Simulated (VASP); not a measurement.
Output of a VASP run:

### OUTCAR
```
 ion  position               nearest neighbor table
   1  0.000  0.000  0.000-   2 2.61   3 2.61   3 2.61   2 2.61   3 2.61   2 2.61
   2  0.333  0.667  0.250-   1 2.61   1 2.61   1 2.61
   3  0.667  0.333  0.750-   1 2.61   1 2.61   1 2.61
  LATTYP: Found a hexagonal cell.
 ALAT       =     3.7025994284
 C/A-ratio  =     1.6115704967
 Subroutine PRICEL returns:
 Original cell was already a primitive cell.
 Subroutine GETGRP returns: Found 12 space group operations
The static configuration has the point symmetry D_3d.
The dynamic configuration has the point symmetry D_3d.
 Subroutine INISYM returns: Found 12 space group operations
 Subroutine IBZKPT returns following result:
 Found     24 irreducible k-points:

 Following reciprocal coordinates:
            Coordinates               Weight
  0.000000  0.000000  0.000000      1.000000
  0.166667  0.000000  0.000000      6.000000
  0.333333  0.000000  0.000000      6.000000
  0.500000  0.000000  0.000000      3.000000
  0.166667  0.166667  0.000000      6.000000
  0.333333  0.166667  0.000000     12.000000
  0.333333  0.333333  0.000000      2.000000
  0.000000  0.000000  0.250000      2.000000
  0.166667  0.000000  0.250000      6.000000
  0.000000  0.166667  0.250000      6.000000
  0.333333  0.000000  0.250000      6.000000
  0.000000  0.333333  0.250000      6.000000
  0.500000  0.000000  0.250000      6.000000
  0.166667  0.166667  0.250000     12.000000
  0.333333  0.166667  0.250000     12.000000
 -0.166667  0.500000  0.250000     12.000000
  0.333333  0.333333  0.250000      4.000000
  0.000000  0.000000  0.500000      1.000000
  0.166667  0.000000  0.500000      6.000000
  0.333333  0.000000  0.500000      6.000000
  0.500000  0.000000  0.500000      3.000000
  0.166667  0.166667  0.500000      6.000000
  0.333333  0.166667  0.500000     12.000000
  0.333333  0.333333  0.500000      2.000000
   k-points           NKPTS =     24   k-points in BZ     NKDIM =     24   number of bands    NBANDS=     15
   number of dos      NEDOS =    301   number of ions     NIONS =      3
   total plane-waves  NPLWV =  23040
   dimension x,y,z NGX =    24 NGY =   24 NGZ =   40
   dimension x,y,z NGXF=    48 NGYF=   48 NGZF=   80
   ions per type =               1   2
   PREC   = accura    normal or accurate (medium, high low for compatibility)
   ISTART =      0    job   : 0-new  1-cont  2-samecut
   ICHARG =      2    charge: 1-file 2-atom 10-const
   ISPIN  =      1    spin polarized calculation?
   LNONCOLLINEAR =      F non collinear calculations
   LSORBIT =      F    spin-orbit coupling
   INIWAV =      1    electr: 0-lowe 1-rand  2-diag
   ENCUT  =  400.0 eV  29.40 Ry    5.42 a.u.   6.04  6.04  9.73*2*pi/ulx,y,z
   NELM   =    100;   NELMIN=  2; NELMDL= -5     # of ELM steps
   EDIFF  = 0.1E-05   stopping-criterion for ELM
   LREAL  =      F    real-space projection
   NLSPLINE    = F    spline interpolate recip. space projectors
   LMAXMIX     =    6 max onsite mixed and CHGCAR
   VOSKOWN=      0    Vosko Wilk Nusair interpolation
   EDIFFG = 0.1E-04   stopping-criterion for IOM
   NSW    =      0    number of steps for IOM
   NBLOCK =      1;   KBLOCK =      1    inner block; outer block
   IBRION =     -1    ionic relax: 0-MD 1-quasi-New 2-CG
   NFREE  =      0    steps in history (QN), initial steepest desc. (CG)
   ISIF   =      2    stress and relaxation
   ISYM   =      2    0-nonsym 1-usesym 2-fastsym
   TEIN   =    0.0    initial temperature
   TEBEG  =    0.0;   TEEND  =   0.0 temperature during run
   SMASS  =  -3.00    Nose mass-parameter (am)
   PSTRESS=    0.0 pullay stress
   NELECT =      22.0000    total number of electrons
   EFERMI =   0.00;   METHOD = LEGACY
   ISMEAR =     0;   SIGMA  =   0.05  broadening in eV -4-tet -1-fermi 0-gaus
   IALGO  =     38    algorithm
   LDIAG  =      T    sub-space diagonalisation (order eigenvalues)
   IMIX   =      4    mixing-type and parameters
     AMIX     =   0.60;   BMIX     =  1.00
...
```

OSZICAR:
```
       N       E                     dE             d eps       ncg     rms          rms(c)
DAV:   1     0.794307467830E+02    0.79431E+02   -0.96998E+03   736   0.105E+03
DAV:   2    -0.201038522301E+02   -0.99535E+02   -0.97074E+02   951   0.227E+02
DAV:   3    -0.247772664356E+02   -0.46734E+01   -0.46672E+01   993   0.468E+01
DAV:   4    -0.248366568200E+02   -0.59390E-01   -0.59364E-01   997   0.602E+00
DAV:   5    -0.248380066021E+02   -0.13498E-02   -0.13496E-02  1014   0.815E-01    0.430E+01
DAV:   6    -0.230859282078E+02    0.17521E+01   -0.16462E+01   860   0.188E+01    0.341E+01
DAV:   7    -0.232223917576E+02   -0.13646E+00   -0.83449E+00   826   0.131E+01    0.719E+00
DAV:   8    -0.228046716571E+02    0.41772E+00   -0.24407E+00   829   0.754E+00    0.170E+00
DAV:   9    -0.228112677875E+02   -0.65961E-02   -0.10891E-01   993   0.216E+00    0.128E+00
DAV:  10    -0.228108775767E+02    0.39021E-03   -0.29016E-03   982   0.341E-01    0.858E-01
DAV:  11    -0.228106075864E+02    0.26999E-03   -0.24891E-03   961   0.282E-01    0.250E-01
DAV:  12    -0.228105811770E+02    0.26409E-04   -0.41952E-04   971   0.117E-01    0.873E-02
DAV:  13    -0.228105821581E+02   -0.98106E-06   -0.19281E-05  1014   0.295E-02    0.189E-02
DAV:  14    -0.228105820123E+02    0.14584E-06   -0.18434E-06   862   0.826E-03
   1 F= -.22810582E+02 E0= -.22810582E+02  d E =-.488067E-21
```

### OUTCAR
```
------------------------ aborting loop because EDIFF is reached ----------------------------------------
  FORCE on cell =-STRESS in cart. coord.  units (eV):
  Direction    XX          YY          ZZ          XY          YZ          ZX
  --------------------------------------------------------------------------------------
  Total       -2.2852449     -2.2852440     -1.9326438      0.0000000      0.0000000      0.0000000
  in kB      -51.6824582    -51.6824369    -43.7081298      0.0000000      0.0000000      0.0000000
  external PRESSURE =     -49.0243416 kB  Pullay stress =       0.0000000 kB
  volume of cell :       70.84
      direct lattice vectors                 reciprocal lattice vectors
     1.851300000 -3.206545000  0.000000000     0.270080484 -0.155931072  0.000000000
     1.851300000  3.206545000  0.000000000     0.270080484  0.155931072  0.000000000
     0.000000000  0.000000000  5.967000000     0.000000000  0.000000000  0.167588403
  FREE ENERGIE OF THE ION-ELECTRON SYSTEM (eV)
  ---------------------------------------------------
  free  energy   TOTEN  =       -22.8105820123 eV

  energy  without entropy=      -22.8105820123  energy(sigma->0) =      -22.81058201
```
(Selected blocks of OUTCAR.)

File POSCAR:
```
HfS2
1
    1.8513000000    -3.2065450000     0.0000000000
    1.8513000000     3.2065450000     0.0000000000
    0.0000000000     0.0000000000     5.9670000000
Hf S
1 2
Direct
  0.0000000000   0.0000000000   0.0000000000
  0.3333330000   0.6666670000   0.2500000000
  0.6666670000   0.3333330000   0.7500000000
```

**Question.** Write an INCAR and KPOINTS that could have produced this output.

**Answer.** One answer among several that fit: the input of the run itself, PBE GGA, plane waves, VASP's PBE PAW potentials (set 64).

**INCAR**
```
SIGMA = 0.05   # width (eV)
SYSTEM = HfS2
BMIX = 1.0
EDIFF = 1E-6   # SCF stop (eV)
ALGO = Normal   # blocked Davidson
NELM = 100
LASPH = .TRUE.   # aspherical one-centre terms
LCHARG = .FALSE.
IMIX = 4
ISMEAR = 0   # Gaussian
LREAL = .FALSE.
ISIF = 2   # forces and stress, cell fixed
GGA = PE
AMIX = 0.6
LMAXMIX = 6
PREC = Accurate
ENCUT = 400   # plane-wave cut-off (eV)
LWAVE = .FALSE.
```

### KPOINTS
```
K-points
0
Gamma
  6 6 4
```

POTCAR, in this order: Hf_pv S (PBE.64 set). Program: vasp_std.

The compound is HfS2 in the 1T layered structure. The cell was not relaxed at this level. The run is one of a series of settings (AMIX = 0.6, BMIX = 1.0, IMIX = 4 against the base run), some of them coarse on purpose.
